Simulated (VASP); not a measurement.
# Lu3Cd (Pm-3m) in VASP: notebook

The runs below take Lu3Cd through single point, relaxation of cell and atoms, with LDA.

Program: VASP 6.6.1. These are calculated values, not measurements. Logs are shortened: lines on timing, memory, paths and dates and some standing lists are left out, and cuts for length are marked.

## Step 1: The cell of the first run

Symmetry: Pm-3m, No. 221, cubic system. The conventional cell has a = 4.568 Å, b = 4.568 Å, c = 4.568 Å, α = 90.00°, β = 90.00°, γ = 90.00°. Cd (site symmetry m-3m) has 12 Lu at 3.23 Å within 4.2 Å. Lu (site symmetry 4/mmm) has 4 Cd at 3.23 Å and 8 Lu at 3.23 Å within 4.2 Å.

## Step 2: Single point, LDA

INCAR

```
SYSTEM = Lu3Cd
ALGO     = Normal         ! electronic algorithm
EDIFF    = 1E-7           ! SCF threshold, eV
ENCUT    = 520            ! plane-wave cutoff, eV
GGA      = CA             ! functional
ISIF     = 2              ! what is computed and relaxed
ISMEAR   = -1             ! smearing method
LASPH    = .True.         ! aspherical terms in the spheres
LCHARG   = .False.        ! write CHGCAR
LREAL    = .False.        ! projectors in reciprocal space
LWAVE    = .False.        ! write WAVECAR
NBANDS   = 52             ! bands
NELM     = 100            ! most SCF steps
PREC     = Accurate       ! precision mode
SIGMA    = 0.1            ! smearing width, eV
```

KPOINTS

```
k-points
0
Gamma
  5 5 5
  0 0 0
```

POSCAR

```
Lu3Cd
1.0
    4.5677444120      0.0000000000      0.0000000000
    0.0000000000      4.5677444120      0.0000000000
    0.0000000000      0.0000000000      4.5677444120
Cd Lu
1 3
Direct
    0.0000000000      0.0000000000      0.0000000000
    0.0000000000      0.5000000000      0.5000000000
    0.5000000000      0.0000000000      0.5000000000
    0.5000000000      0.5000000000      0.0000000000
```

Potentials or basis: VASP PAW PBE potentials, release 64 (Cd, Lu).

Started as:

```sh
cat potpaw_PBE.64/Cd/POTCAR potpaw_PBE.64/Lu/POTCAR > POTCAR
mpirun -np 1 vasp_std > vasp.out
```

OUTCAR:

```text
SYSTEM = Lu3Cd
   EDIFF = 1E-7
   ENCUT = 520
   GGA = CA
   ISIF = 2
   ISMEAR = -1
   LASPH = .True.
   LREAL = .False.
   NELM = 100
   PREC = Accurate

 ion  position               nearest neighbor table
   1  0.000  0.000  0.000-   2 3.23   3 3.23   4 3.23   2 3.23   3 3.23   2 3.23   4 3.23   2 3.23
                             3 3.23   4 3.23   3 3.23   4 3.23
   2  0.000  0.500  0.500-   1 3.23   3 3.23   4 3.23   1 3.23   4 3.23   1 3.23   3 3.23   1 3.23
                             3 3.23   4 3.23   4 3.23   3 3.23
   3  0.500  0.000  0.500-   1 3.23   2 3.23   4 3.23   1 3.23   4 3.23   2 3.23   4 3.23   4 3.23
                             1 3.23   2 3.23   1 3.23   2 3.23
   4  0.500  0.500  0.000-   1 3.23   2 3.23   3 3.23   2 3.23   3 3.23   1 3.23   3 3.23   3 3.23
                             1 3.23   2 3.23   2 3.23   1 3.23

  LATTYP: Found a simple cubic cell.
 ALAT       =     4.5677444120

  Lattice vectors:

 A1 = (   4.5677444120,   0.0000000000,   0.0000000000)
 A2 = (   0.0000000000,   4.5677444120,   0.0000000000)
 A3 = (   0.0000000000,   0.0000000000,   4.5677444120)

Analysis of symmetry for initial positions (statically):
=====================================================================
 Subroutine PRICEL returns:
 Original cell was already a primitive cell.

 Routine SETGRP: Setting up the symmetry group for a
 simple cubic supercell.

 Subroutine GETGRP returns: Found 48 space group operations
 (whereof 48 operations were pure point group operations)
 out of a pool of 48 trial point group operations.

The static configuration has the point symmetry O_h .

Analysis of symmetry for dynamics (positions and initial velocities):
=====================================================================
 Subroutine PRICEL returns:
 Original cell was already a primitive cell.

 Routine SETGRP: Setting up the symmetry group for a
 simple cubic supercell.

 Subroutine GETGRP returns: Found 48 space group operations
 (whereof 48 operations were pure point group operations)
 out of a pool of 48 trial point group operations.

The dynamic configuration has the point symmetry O_h .

 Subroutine INISYM returns: Found 48 space group operations
 (whereof 48 operations are pure point group operations),
 and found     1 'primitive' translations

----------------------------------------------------------------------------------------

                                     Primitive cell

  volume of cell :      95.3027

  direct lattice vectors                    reciprocal lattice vectors
     4.567744412  0.000000000  0.000000000     0.218926435  0.000000000  0.000000000
     0.000000000  4.567744412  0.000000000     0.000000000  0.218926435  0.000000000
     0.000000000  0.000000000  4.567744412     0.000000000  0.000000000  0.218926435

  length of vectors
     4.567744412  4.567744412  4.567744412     0.218926435  0.218926435  0.218926435

  position of ions in fractional coordinates (direct lattice)
     0.000000000  0.000000000  0.000000000
     0.000000000  0.500000000  0.500000000
     0.500000000  0.000000000  0.500000000
     0.500000000  0.500000000  0.000000000

  ion indices of the primitive-cell ions
   primitive index   ion index
                 1           1
                 2           2
                 3           3
                 4           4

----------------------------------------------------------------------------------------

 KPOINTS: k-points

Automatic generation of k-mesh.
 Grid dimensions read from file:
 generate k-points for:    5    5    5

 Generating k-lattice:

  Cartesian coordinates                     Fractional coordinates (reciprocal lattice)
     0.043785287  0.000000000  0.000000000     0.200000000  0.000000000  0.000000000
     0.000000000  0.043785287  0.000000000     0.000000000  0.200000000  0.000000000
     0.000000000  0.000000000  0.043785287     0.000000000  0.000000000  0.200000000

  Length of vectors
     0.043785287  0.043785287  0.043785287

  Shift w.r.t. Gamma in fractional coordinates (k-lattice)
     0.000000000  0.000000000  0.000000000

 Subroutine IBZKPT returns following result:
 ===========================================

 Found     10 irreducible k-points:

 Following reciprocal coordinates:
            Coordinates               Weight
  0.000000  0.000000  0.000000      1.000000
  0.200000  0.000000  0.000000      6.000000
  0.400000  0.000000  0.000000      6.000000
  0.200000  0.200000  0.000000     12.000000
  0.400000  0.200000  0.000000     24.000000
  0.400000  0.400000  0.000000     12.000000
  0.200000  0.200000  0.200000      8.000000
  0.400000  0.200000  0.200000     24.000000
  0.400000  0.400000  0.200000     24.000000
  0.400000  0.400000  0.400000      8.000000
   k-points           NKPTS =     10   k-points in BZ     NKDIM =     10   number of bands    NBANDS=     52
   number of dos      NEDOS =    301   number of ions     NIONS =      4
   total plane-waves  NPLWV =  46656
   dimension x,y,z NGX =    36 NGY =   36 NGZ =   36
   dimension x,y,z NGXF=    72 NGYF=   72 NGZF=   72
   ions per type =               1   3
   NGX,Y,Z   is equivalent  to a cutoff of  13.10, 13.10, 13.10 a.u.
   NGXF,Y,Z  is equivalent  to a cutoff of  26.20, 26.20, 26.20 a.u.
 SYSTEM =  Lu3Cd
   PREC   = accura    normal or accurate (medium, high low for compatibility)
   ISTART =      0    job   : 0-new  1-cont  2-samecut
   ICHARG =      2    charge: 1-file 2-atom 10-const
   ISPIN  =      1    spin polarized calculation?
   LNONCOLLINEAR =      F non collinear calculations
   LSORBIT =      F    spin-orbit coupling
   LASPH  =      T    aspherical Exc in radial PAW
   ENCUT  =  520.0 eV  38.22 Ry    6.18 a.u.   8.49  8.49  8.49*2*pi/ulx,y,z
   NELM   =    100;   NELMIN=  2; NELMDL= -5     # of ELM steps
   EDIFF  = 0.1E-06   stopping-criterion for ELM
   LREAL  =      F    real-space projection
   EDIFFG = 0.1E-05   stopping-criterion for IOM
   NSW    =      0    number of steps for IOM
   IBRION =     -1    ionic relax: 0-MD 1-quasi-New 2-CG
   NFREE  =      0    steps in history (QN), initial steepest desc. (CG)
   ISIF   =      2    stress and relaxation
   ISYM   =      2    0-nonsym 1-usesym 2-fastsym
   POTIM  = 0.5000    time-step for ionic-motion
   TEBEG  =    0.0;   TEEND  =   0.0 temperature during run
   PSTRESS=    0.0 pullay stress
   NELECT =      87.0000    total number of electrons
   NUPDOWN=      -1.0000    fix difference up-down
   EMIN   =  10.00;   EMAX   =-10.00  energy-range for DOS
   EFERMI =   0.00;   METHOD = LEGACY
   ISMEAR =    -1;   SIGMA  =   0.10  broadening in eV -4-tet -1-fermi 0-gaus
   EFERMI_NEDOS =   21; number of points for ismear=-14 and -15
   IALGO  =     38    algorithm
   IMIX   =      4    mixing-type and parameters
     AMIX     =   0.40;   BMIX     =  1.00
     AMIX_MAG =   1.60;   BMIX_MAG =  1.00
  volume/ion in A,a.u.               =      23.83       160.78
  Fermi-wavevector in a.u.,A,eV,Ry     =   1.588106  3.001085 34.314985  2.522080
  Thomas-Fermi vector in A             =   2.687161
   LORBIT       =      0    0 simple, 1 ext, 2 COOP (PROOUT), +10 PAW based schemes
   GGA     = CA    functional components
   LHFCALC =     F    Hartree Fock is set to
   AEXX    =    0.0000 exact exchange contribution
   IVDW    =     0    specifies the selected vdW correction
   LEPSILON=     F    determine dielectric tensor
   LRPA    =     F    only Hartree local field effects (RPA)
 non-spin polarized calculation
  energy-cutoff  :      520.00
  volume of cell :       95.30
 maximum number of plane-waves:      2587
 NGX is ok and might be reduce to    36
   NGX = 17   NGY = 17   NGZ = 17

 number of electron      87.0000021 magnetization

 Free energy of the ion-electron system (eV)
  ---------------------------------------------------
  ext. energy  EPLUGINS =         0.00000000
  ---------------------------------------------------
  free energy    TOTEN  =       -17.61517485 eV

  energy without entropy =      -17.45899636  energy(sigma->0) =      -17.53708560

 E-fermi :   2.5728     XC(G=0): -11.7494

 val. band max:        2.5559464313   @ k =   0.4000   0.0000   0.0000
 cond. band min:       2.6821802154   @ k =   0.4000   0.2000   0.2000
 fundamental gap:      0.1262337841
 Fermi energy:         2.5727717000

 k-point     1 :       0.0000    0.0000    0.0000
  band No.  band energies     occupation
      1     -53.2633      2.00000
      2     -53.1877      2.00000
      3     -53.1877      2.00000
      4     -24.4502      2.00000
      5     -24.4502      2.00000
      6     -24.4502      2.00000
[... 44 lines left out ...]
     51       6.6593      0.00000
     52       8.5312      0.00000

 k-point     2 :       0.2000    0.0000    0.0000
  band No.  band energies     occupation
      1     -53.2570      2.00000
      2     -53.1940      2.00000
      3     -53.1877      2.00000
      4     -24.4171      2.00000
      5     -24.4171      2.00000
      6     -24.3975      2.00000
[... 44 lines left out ...]
     51       6.9691      0.00000
     52       7.2971      0.00000

 k-point     3 :       0.4000    0.0000    0.0000
  band No.  band energies     occupation
      1     -53.2422      2.00000
      2     -53.2087      2.00000
      3     -53.1876      2.00000
      4     -24.3492      2.00000
      5     -24.3492      2.00000
      6     -24.2524      2.00000
[... 44 lines left out ...]
     51       6.4325      0.00000
     52       6.4570      0.00000
[... 276 lines left out ...]
 k-point     9 :       0.4000    0.4000    0.2000
  band No.  band energies     occupation
      1     -53.2229      2.00000
      2     -53.2103      2.00000
      3     -53.2049      2.00000
      4     -24.5386      2.00000
      5     -24.3471      2.00000
      6     -24.2508      2.00000
[... 44 lines left out ...]
     51       6.3028      0.00000
     52       6.3190      0.00000

 k-point    10 :       0.4000    0.4000    0.4000
  band No.  band energies     occupation
      1     -53.2174      2.00000
      2     -53.2102      2.00000
      3     -53.2102      2.00000
      4     -24.6468      2.00000
      5     -24.3491      2.00000
      6     -24.3433      2.00000
[... 44 lines left out ...]
     51       6.2999      0.00000
     52       6.2999      0.00000

------------------------ aborting loop because EDIFF is reached ----------------------------------------

  FORCE on cell =-STRESS in cart. coord.  units (eV):
  Direction    XX          YY          ZZ          XY          YZ          ZX
  --------------------------------------------------------------------------------------
  -------------------------------------------------------------------------------------
  Total        0.2092162      0.2092162      0.2092162     -0.0000000      0.0000000      0.0000000
  in kB        3.5172284      3.5172284      3.5172284     -0.0000000      0.0000000      0.0000000
  external PRESSURE =       3.5172284 kB  Pullay stress =       0.0000000 kB

 VOLUME and BASIS-vectors are now :
 -----------------------------------------------------------------------------
  energy-cutoff  :      520.00
  volume of cell :       95.30
      direct lattice vectors                 reciprocal lattice vectors
     4.567744412  0.000000000  0.000000000     0.218926435  0.000000000  0.000000000
     0.000000000  4.567744412  0.000000000     0.000000000  0.218926435  0.000000000
     0.000000000  0.000000000  4.567744412     0.000000000  0.000000000  0.218926435

 POSITION                                       TOTAL-FORCE (eV/Angst)
 -----------------------------------------------------------------------------------
      0.00000      0.00000      0.00000         0.000000      0.000000      0.000000
      0.00000      2.28387      2.28387         0.000000      0.000000      0.000000
      2.28387      0.00000      2.28387         0.000000      0.000000      0.000000
      2.28387      2.28387      0.00000         0.000000      0.000000      0.000000
 -----------------------------------------------------------------------------------
    total drift:                                0.000000      0.000000      0.000000

  FREE ENERGIE OF THE ION-ELECTRON SYSTEM (eV)
  ---------------------------------------------------
  free  energy   TOTEN  =       -17.6151748475 eV

  energy  without entropy=      -17.4589963620  energy(sigma->0) =      -17.53708560
```

It took 54 s on 1 thread of Intel Xeon Platinum 8488C (Sapphire Rapids), shared host; peak memory 0.2 GiB.

What came out:

* Free energy: -17.6152 eV
* Pressure: 0.4 GPa

Caveat: the PAW data sets were made with another functional, which shifts forces and pressure a little; spin-orbit coupling is left out, which moves the levels of the heavy elements.

## Step 3: Single point, LDA

This run uses another cell than the first one, of 23.59 Å³/atom, 0.990 times its volume.

INCAR

```
SYSTEM = Lu3Cd
PREC = Accurate ; ENCUT = 520
EDIFF = 1E-6 ; ISMEAR = -1
SIGMA = 0.1 ; LREAL = .FALSE.
LASPH = .TRUE. ; NELM = 60
ALGO = Normal ; ISIF = 2
LWAVE = .FALSE. ; LCHARG = .FALSE.
GGA = CA ; NBANDS = 52
```

KPOINTS

```
regular mesh
0
G
  6 6 6
  0 0 0
```

POSCAR

```
Lu3Cd
1.0
    4.5524675607      0.0000000000      0.0000000000
    0.0000000000      4.5524675607      0.0000000000
    0.0000000000      0.0000000000      4.5524675607
Cd Lu
1 3
Direct
    0.0000000000      0.0000000000      0.0000000000
    0.0000000000      0.5000000000      0.5000000000
    0.5000000000      0.0000000000      0.5000000000
    0.5000000000      0.5000000000      0.0000000000
```

Potentials or basis: VASP PAW PBE potentials, release 64 (Cd, Lu).

Started as:

```sh
cat potpaw_PBE.64/Cd/POTCAR potpaw_PBE.64/Lu/POTCAR > POTCAR
mpirun -np 1 vasp_std > vasp.out
```

It took 76 s on 1 thread of Intel Xeon Platinum 8488C (Sapphire Rapids), shared host; peak memory 0.23 GiB.

The run converged. Its results:

| Property | Result |
| --- | --- |
| Free energy | -17.6151 eV |
| Pressure | 1.0 GPa |

Levels at points of the mesh, in eV from the Fermi level:
```
           k point  band 41  band 42  band 43  band 44  band 45  band 46
(0.00, 0.00, 0.00)    -0.73    -0.73    -0.31    -0.31    -0.31     1.76
(0.50, 0.00, 0.00)    -1.49    -0.41    -0.41     0.02     1.03     1.59
(0.50, 0.50, 0.00)    -2.82    -1.47    -0.63     0.41     0.54     0.54
(0.50, 0.50, 0.50)    -1.91    -1.91    -0.08    -0.08    -0.08     1.15
```

Caveat: the PAW data sets were made with another functional, which shifts forces and pressure a little; spin-orbit coupling is left out, which moves the levels of the heavy elements.

## Step 4: Single point, LDA

INCAR: that of step 3 with these lines changed.

```diff
@@ -4,3 +4,3 @@
 SIGMA = 0.1 ; LREAL = .FALSE.
-LASPH = .TRUE. ; NELM = 60
+LASPH = .TRUE. ; NELM = 100
 ALGO = Normal ; ISIF = 2
```

KPOINTS

```
Automatic mesh
0
G
  6 6 6
  0 0 0
```

POSCAR

```
Lu3Cd
1.0
    4.5677444120      0.0000000000      0.0000000000
    0.0000000000      4.5677444120      0.0000000000
    0.0000000000      0.0000000000      4.5677444120
Cd Lu
1 3
Direct
    0.0000000000      0.0000000000      0.0000000000
    0.0000000000      0.5000000000      0.5000000000
    0.5000000000      0.0000000000      0.5000000000
    0.5000000000      0.5000000000      0.0000000000
```

Started as:

```sh
cat potpaw_PBE.64/Cd/POTCAR potpaw_PBE.64/Lu/POTCAR > POTCAR
mpirun -np 1 vasp_std > vasp.out
```

It took 2 min on 1 thread of Oxide Virtual Turin-like, shared host; peak memory 0.2 GiB.

The run converged. Its results:

```yaml
Free_energy: -17.6194 eV
Pressure: 0.3 GPa
```

Levels at points of the mesh, in eV from the Fermi level:
```
           k point  band 40  band 41  band 42  band 43  band 44  band 45  band 46  band 47
(0.00, 0.00, 0.00)    -3.12    -0.73    -0.73    -0.30    -0.30    -0.30     1.73     1.73
(0.50, 0.00, 0.00)    -4.46    -1.47    -0.40    -0.40     0.03     1.02     1.57     1.57
(0.50, 0.50, 0.00)    -2.82    -2.82    -1.49    -0.61     0.40     0.54     0.54     1.90
(0.50, 0.50, 0.50)    -1.91    -1.91    -1.91    -0.09    -0.09    -0.09     1.10     2.01
```

Caveat: the PAW data sets were made with another functional, which shifts forces and pressure a little; spin-orbit coupling is left out, which moves the levels of the heavy elements.

(Part 1 of 3 ends here.)
